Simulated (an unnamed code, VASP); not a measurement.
# Cross-check of TiPt (Pt-Ti-Ti-Pt stack, (100) layers) between VASP and the unnamed code, part 3 of 3

One calculation is typed for both programs; each brings its own data sets. How far apart do they land? The cell is taken from a series of runs on this material, whose earlier steps may have relaxed, scaled, displaced or heated it; both programs get it as it stands.

VASP 6.6.1 and the unnamed code.

So far: The starting structure; VASP: zone-centre phonons, PBEsol.

### Step 3. The unnamed code: zone-centre phonons, PBEsol

Level of this step: the unnamed code beside VASP: Kohn-Sham DFT, plane waves, PBEsol (unnamed code).

The unnamed code runs on its PAW soft_1 files.

The same cell, functional, mesh and smearing now go to the unnamed code, which takes its cutoff from its data sets.

The input, input.yaml:

```yaml
crystal:
  lattice:
    - [2.9231735769, 0.0, 0.0]
    - [0.0, 2.9231735769, 0.0]
    - [0.0, 0.0, 36.1997735946]
  atoms:
    - { symbol: Pt, position: [0.0, 0.0, 0.1671498524] }
    - { symbol: Ti, position: [0.5, 0.5, 0.2099897873] }
    - { symbol: Ti, position: [0.0, 0.0, 0.2651482672] }
    - { symbol: Pt, position: [0.5, 0.5, 0.3079882021] }
  periodic: [true, true, false]
kpoints:
  mp_grid: { grid: [6, 6, 1] }
hamiltonian:
  xc: pbesol
  pseudopotentials: { kind: paw, paw: { folder: soft_1 }, xc_functional: pbe }
scf:
  occupations: { method: methfessel_paxton, width: 0.2 }
output:
  eigenvalues: true
phonons:
  method: dfpt
  qmesh: [2, 2, 1]
  temperatures: { t_max: 1000, t_step: 50 }
  qpath:
    path: [[0.0, 0.0, 0.0], [0.0, 0.5, 0.0], [0.5, 0.5, 0.0], [0.0, 0.0, 0.0]]
    npoints: 10
```

On the command line:

```console
$ dft run input.yaml --threads 4 --pin off --max-ram 12288MiB --backend cpu --events-out ev --progress --plain --runs-dir out
```

Numbers of over 12 decimals in the logs are rounded to 6 here.

Log:

```text
Warning: crystal.symmetry: narrowed to the stabiliser of the run's FFT grids — unitary ops 16 → 8. A phonons.method: dfpt run fills in the rows of the dynamical matrix that it does not solve by its symmetry operations, which is exact only for operations that map its FFT grids onto themselves: filled in by any other, the frequencies could depend on the order in which like atoms are typed, or, by more than the grids' own error, on where the crystal sits among the grids' points. Excluded: 8 operations. The run can therefore solve more perturbations, solve them on more k-points, or both, and cost more. [rest of the remark cut]
Engine: dft, aarch64-unknown-linux-gnu
Pseudopotentials: kind: paw
Pseudopotential: Pt, paw, valence charge 18, recommended cutoff 420 eV (normal), soft_1/Pt.paw
Pseudopotential: Ti, paw, valence charge 12, recommended cutoff 420 eV (normal), soft_1/Ti.paw
Functional definition: PBEsol
  exchange = pbesol_x
  correlation = pbesol_c
Crystal: 4 atoms, lattice volume = 309.325 Å³
Basis set: ecut = 420 eV, 5949 PW (Γ), exchange–correlation on 40×40×486 points (8 copies of the dense FFT grid, shifted against one another)
Bands: 36, of which v1, the nominal top of the filled ones, is band 30 counted from 1 (29 counted from 0)
Symmetry: 16 space group operations
k-points: 10 of 36 (irreducible under 8 space group operations)
Non-local potential: Pt, projectors of the file, l = 0: 3, l = 1: 2, l = 2: 2, l = 3: 1
Non-local potential: Ti, projectors of the file, l = 0: 3, l = 1: 2, l = 2: 3, l = 3: 1
PAW form: soft (Blöchl's): semilocal exchange-correlation on the pseudo side does not see the compensation charge
PAW frozen core: Pt, regenerated for the run's functional, and the local potential with it (the file was generated under x = pbe(κ = 0.804, μ = 0.219515), c = pbe(β = 0.066725))
PAW frozen core: Ti, regenerated for the run's functional, and the local potential with it (the file was generated under x = pbe(κ = 0.804, μ = 0.219515), c = pbe(β = 0.066725))
PAW one-centre angular grid: Pt, 590 points (default); XC on 64 Gauss nodes
PAW one-centre angular grid: Ti, 590 points (default); XC on 64 Gauss nodes
Initial density: superposition of atomic densities (neutral atoms: chi_scale 0, normalization atom)
Initial wavefunctions: pseudopotential atomic-orbital guess
Functional: x = pbesol(κ = 0.804, μ = 0.123457), c = pbesol(β = 0.046)
SCF iter   1: F=—  HF=-29726.229780 eV  |F-HF|=—  |Δ(HF+E_count)|=         —  Δρ=8.39e-2  dr2=1.11e2  ethr=3.10e-3  ⟨swp⟩=18.6  Hψ=5790  notcnv=0
automatic band count: the SCF goes on with 42 bands, as 36 were too few: they end inside the smearing window of the response
preconditioner: auto → LDOS  [metal: Δε(μ)=0.070 eV  Ē_g=5.824 eV  σ=0.200 eV  W_gap=0.29  n_scr=22 (ndim 8)  ℏωp=11.2 eV  f_vac=0.748  D(μ)=6.34/eV (n_scr^D=22)  β→1.0]
SCF iter   2: F=—  HF=-29722.893844 eV  |F-HF|=—  |Δ(HF+E_count)|=    3.34e0  S|Δr|=    0.00e0  Δρ=5.61e-2  dr2=1.42e1  ethr=3.10e-3  ⟨swp⟩=4.9  Hψ=1323  notcnv=0  defer=31
SCF iter   3: F=—  HF=-29719.458784 eV  |F-HF|=—  |Δ(HF+E_count)|=    3.44e0  S|Δr|=    0.00e0  Δρ=1.38e-2  dr2=4.08e-1  ethr=3.10e-3  ⟨swp⟩=3.5  Hψ=1100  notcnv=0  defer=29
SCF iter   4: F=—  HF=-29719.458919 eV  |F-HF|=—  |Δ(HF+E_count)|=   1.35e-4  S|Δr|=    0.00e0  Δρ=6.05e-3  dr2=1.65e-1  ethr=6.80e-4  ⟨swp⟩=3.2  Hψ=970  notcnv=0  defer=28
SCF iter   5: F=—  HF=-29719.441789 eV  |F-HF|=—  |Δ(HF+E_count)|=   1.71e-2  S|Δr|=    0.00e0  Δρ=1.72e-3  dr2=2.00e-2  ethr=2.75e-4  ⟨swp⟩=3.0  Hψ=667  notcnv=0  defer=28
SCF iter   6: F=—  HF=-29719.442960 eV  |F-HF|=—  |Δ(HF+E_count)|=   1.17e-3  S|Δr|=    0.00e0  Δρ=5.70e-4  dr2=1.45e-3  ethr=3.34e-5  ⟨swp⟩=3.2  Hψ=682  notcnv=0  defer=28
SCF iter   7: F=—  HF=-29719.442685 eV  |F-HF|=—  |Δ(HF+E_count)|=   2.76e-4  S|Δr|=    0.00e0  Δρ=1.47e-4  dr2=1.74e-4  ethr=2.42e-6  ⟨swp⟩=3.7  Hψ=754  notcnv=0  defer=28
SCF iter   8: F=—  HF=-29719.442695 eV  |F-HF|=—  |Δ(HF+E_count)|=   9.88e-6  S|Δr|=    0.00e0  Δρ=4.24e-5  dr2=9.95e-6  ethr=2.89e-7  ⟨swp⟩=2.7  Hψ=665  notcnv=0  defer=28
SCF iter   9: F=—  HF=-29719.442698 eV  |F-HF|=—  |Δ(HF+E_count)|=   3.10e-6  S|Δr|=    0.00e0  Δρ=1.05e-5  dr2=2.27e-7  ethr=1.66e-8  ⟨swp⟩=3.5  Hψ=800  notcnv=0  defer=28
SCF iter  10: F=—  HF=-29719.442748 eV  |F-HF|=—  |Δ(HF+E_count)|=   5.06e-5  S|Δr|=    0.00e0  Δρ=3.18e-6  dr2=5.96e-8  ethr=3.79e-10  ⟨swp⟩=3.7  Hψ=932  notcnv=0  defer=28
SCF iter  11: F=—  HF=-29719.442748 eV  |F-HF|=—  |Δ(HF+E_count)|=   1.37e-7  S|Δr|=    0.00e0  Δρ=1.24e-6  dr2=7.90e-9  ethr=9.93e-11  ⟨swp⟩=3.3  Hψ=672  notcnv=0  defer=28
SCF iter  12: F=—  HF=-29719.442748 eV  |F-HF|=—  |Δ(HF+E_count)|=   1.24e-8  S|Δr|=    0.00e0  Δρ=3.02e-7  dr2=1.04e-9  ethr=1.32e-11  ⟨swp⟩=3.6  Hψ=784  notcnv=0  defer=28
SCF iter  13: F=—  HF=-29719.442748 eV  |F-HF|=—  |Δ(HF+E_count)|=   1.49e-9  S|Δr|=    0.00e0  Δρ=1.93e-7  dr2=9.85e-11  ethr=1.73e-12  ⟨swp⟩=3.7  Hψ=869  notcnv=0  defer=28
SCF iter  14: F=-29719.442748 eV  HF=-29719.442748 eV  |F-HF|=6.18e-11  |Δ(HF+E_count)|=  6.00e-10  S|Δr|=    0.00e0  Δρ=2.98e-8  dr2=2.55e-12  ethr=1.00e-12  ⟨swp⟩=24.5  Hψ=3550  notcnv=0
SCF 1 converged in 14 iterations: F = -29719.442748 eV  dr2 = 2.55e-12
  greatest PAW one-centre occupation: 1.000 electrons in one spin orbital (limit 2), on the Pt atom at site 3 (counted from 0), in its partial waves of l = 0
phonons: the bands overlap, so this run is a metal and interpolates without the dipole-dipole term. If the crystal is really an insulator or semiconductor, its LO-TO splitting is missing
NSCF: frozen V_eff on 10 k-points
WARN: eigensolver did not converge (k=0): 1 band(s) unlocked after 2 eigensolves, warm-restarted (20 sweeps on the last) at ethr=2.94e-12 eV (storage-precision floor; scheduled 1.00e-12 eV) (lowest unlocked band 41, counted from 0; max residual 2.18e-4 eV among the unlocked bands, 2.18e-4 eV over every band; other slots of this pass that fall short are told together in one closing line; warning suppressed until the next SCF loop or pass starts)
WARN: eigensolver did not converge in 5 slots of this pass, the one above among them; of largest residual over every band (k=0): 1 band(s) unlocked (lowest unlocked band 41, counted from 0; max residual 2.18e-4 eV among the unlocked bands, 2.18e-4 eV over every band); of lowest unlocked band (k=0): band 41
NSCF: frozen V_eff on 16 k-points
DFPT response loops at q = (0, 0, 0) (fractional): preconditioner auto → none (partly filled bands, converged f_vac=0.750); β = 0.50; Broyden in place of MSR1
NSCF: frozen V_eff on 32 k-points
DFPT response loops at q = (0, -0.5, 0) (fractional): mixed as the last ones told, above
NSCF: frozen V_eff on 32 k-points
DFPT response loops at q = (-0.5, -0.5, 0) (fractional): mixed as the last ones told, above
SCF converged after 14 iterations
Stability not checked: this state was not tested for a lower state beside it, because cold or Methfessel-Paxton smearing, or corrected tetrahedra, fill the levels in a way that the test cannot read (fill_not_monotonic; see scf.lower_state_search)
Free energy (F): -29719.442748 eV
Harris-Foulkes:  -29719.442748 eV  (|F-HF|=6.18e-11)
Internal energy: -29719.448053 eV  (E = F + TS)
E sigma→0 (E₀):  -29719.444075 eV
Entropy (-TS):   0.005304 eV (1.326 meV/atom)
Fermi energy:    -5.002811 eV
--- Per-component energies (eV) ---
  E_band       = -2031.412531
  E_kinetic    = 1760.067066
  E_local      = -257401.658566  (includes V_loc(G=0)·N_el)
  E_nonlocal   = 538.446405
  E_hartree    = 127447.653550
  E_xc         = -692.757384
  E_vxc        = -831.931222  (∫ρ·V_xc dr)
  E_paw        = -20728.096519  (= ΣΔE_a)
  E_vpaw       = -991.645297  (= ΣTr[D̂ρ^β])
  E_aug_tail   = 0.002072  (compensation charges beyond the density's cutoff)
  E_ewald      = 119356.042492
  E_core_change = 0.852832  (= ΣΔE_core)
  E_smearing   = 0.005304  (= −TS)
  E_closure    = -0.000000  (closes the sum)
  Σ components = -29719.442748   (vs F -29719.442748, Δ=0.00e0)
--- Band table (eV; the first three rows and the last of 10) ---
  k-point 0: bands = [... 26 lower, -6.5816, -6.5609, -6.3093, -5.8178, -5.6590, -4.4719, -3.5545, -3.5545, ... 8 higher]
  k-point 1: bands = [... 26 lower, -7.0280, -6.9796, -5.7596, -5.6812, -5.2029, -4.1413, -3.7905, -3.7117, ... 8 higher]
  k-point 2: bands = [... 26 lower, -7.4652, -7.3940, -5.5247, -5.3996, -4.6370, -4.1030, -3.8062, -3.5695, ... 8 higher]
  k-point 9: bands = [... 26 lower, -5.2168, -5.2168, -5.1741, -5.1741, -3.6989, -3.6989, -2.1543, -2.1543, ... 8 higher]
  ° read free of the cell's end (the report's vacuum.weakly_bound_levels)
--- Phonons (Γ-DFPT): 8 representative perturbations + reference (Σ response iterations 54) ---
  ASR residual: 2.633e-5 → 0.000e0 eV/Å²; symmetrization residual: 1.756e-5 eV/Å²
  The last average, over the group as it would stand without the narrowing to the FFT grids, took up to 8.898e-6 eV/Å² of the zone centre's force constants
  ASR residual per site (eV/Å²): 2.35e-6 2.30e-5 2.63e-5 5.91e-6
  Γ frequencies (cm⁻¹): 0.00 0.00 0.00 60.59 60.59 75.66 169.79 169.79 202.30 253.58 253.58 299.34
--- Phonons (arbitrary-q DFPT): 3 irreducible q on the 2×2×1 mesh ---
  q = [0.0000, 0.0000, 0.0000] (star 1, of the zone-centre solve; hermiticity 3.40e-6, symmetrization 1.56e-12, taken by the last average 8.61e-7): -0.00 0.00 0.00 60.59 60.59 75.66 169.79 169.79 202.30 253.58 253.58 299.34
  q = [0.0000, -0.5000, 0.0000] (star 2, 12 solved perturbations on 16 of 36 k-point pairs; hermiticity 9.76e-7, symmetrization 1.83e-8, taken by the last average 4.70e-7): 53.11 53.11 59.66 59.66 96.32 96.32 204.08 204.08 218.38 218.38 343.80 343.80
  q = [-0.5000, -0.5000, 0.0000] (star 1, 8 solved perturbations in 104 linear systems a pass and spin channel, the states on 16 of 36 k-point pairs; hermiticity 1.38e-6, symmetrization 9.91e-9, taken by the last average 4.79e-7): 102.04 102.04 110.55 110.55 115.70 115.70 203.82 203.82 301.20 301.20 351.03 351.03
  sum rule: each row above includes the acoustic sum rule's correction from the zone centre's row sums; it moved no ω² by more than (0.39 cm⁻¹)²
  mesh force constants: q→R imaginary residual 1.32e-17; ASR residual 2.633e-5 → 0.000e0 eV/Å²; symmetrization residual 5.329e-15 eV/Å²
  interpolated dispersion: 31 rows × 12 modes
  density of states and harmonic sums: on the 22×22×1 q-mesh, interpolated from the force constants of a 2×2×1 supercell (no non-analytic term)
  largest difference from the sums on the solved wave vectors: F 1.62e-1 eV, S 2.22e-4 and C_V 5.98e-5 eV/K
  zero-point energy: 0.123656 eV/cell   skipped modes (ω ≤ 0): 8, of them read as no rigid motion or as one in doubt: 5 (4.959e-2 modes/cell left out, lowest -9.92 cm⁻¹)   left out of the sums: 4.65e-3 of the cell's modes: C_V's classical limit lies that fraction below 3 k_B per atom; for a crystal, a wire or a layer, F and S can be off by more, and a phonons.interpolated_qmesh denser along its periods is the remedy for the sampling
```

Elapsed: 4.4 min, on 4 threads of Arm Neoverse V1, shared host; peak memory 1.2 GiB.

### Step 4. Side by side

Known differences besides the potentials themselves: the unnamed code cuts the interaction across the vacuum, VASP repeats the sheet without a dipole correction; VASP's run holds the zone centre alone; the data sets hold 60 valence electrons in the unnamed code (on its PAW soft_1 files) and 44 in VASP; the cutoff is 420 eV in the unnamed code and 500 eV in VASP; the unnamed code makes its cores anew for this functional, VASP keeps those of its PBE data sets. Total energies have different zeros and are not compared.

Compared:

| quantity | unnamed code | VASP | difference |
| --- | --- | --- | --- |
| optical mode 1 to 2 (cm⁻¹) | 60.6 | 60.6 | -0.05 % |
| optical mode 3 (cm⁻¹) | 75.7 | 75.5 | +0.17 % |
| optical mode 4 to 5 (cm⁻¹) | 169.8 | 171.0 | -0.73 % |
| optical mode 6 (cm⁻¹) | 202.3 | 203.7 | -0.71 % |
| optical mode 7 to 8 (cm⁻¹) | 253.6 | 253.7 | -0.04 % |
| optical mode 9 (cm⁻¹) | 299.3 | 299.7 | -0.11 % |

Modes are paired by rising frequency, not by their patterns, so a pair may set unlike modes beside each other; they are those without the splitting of longitudinal modes. Where the cell holds vacuum, a pressure given here is an average over it and none of the material.

### Step 5. Summary of results

```json
{
  "r.m.s. difference of the optical zone-centre modes, each program's sorted by frequency (zone-centre phonons, PBEsol)": "0.77 cm⁻¹",
  "difference in optical mode 4 to 5 (zone-centre phonons, PBEsol)": "-0.7 %"
}
```

In words: The r.m.s. difference of the optical zone-centre modes, each program's sorted by frequency is 0.77 cm⁻¹ (zone-centre phonons, PBEsol). The data sets hold unlike numbers of valence electrons (60 in the unnamed code and 44 in VASP), so part of the differences may come from the potentials. Among the rows given in per cent, the largest difference of the zone-centre phonons, PBEsol pair is in optical mode 4 to 5, -0.7 %. Such differences can come from data sets, numerical settings and the points named under the comparisons, not from the functional's error against experiment.

[Lines on the potential files, build, host, timing and source positions are cut from VASP's logs without a mark.]

[Logs are printed without paths, hosts, clocks, repeated set-up lines and the standing remarks that a program may print on its own settings, such as how far it seeks lower states.]

[Hosts, paths, dates, database ids (printed as entryN), source tags and the programs' standing remarks are cut or masked in the printed files.]

[VASP runs that did not converge can be left out without a line of their own.]
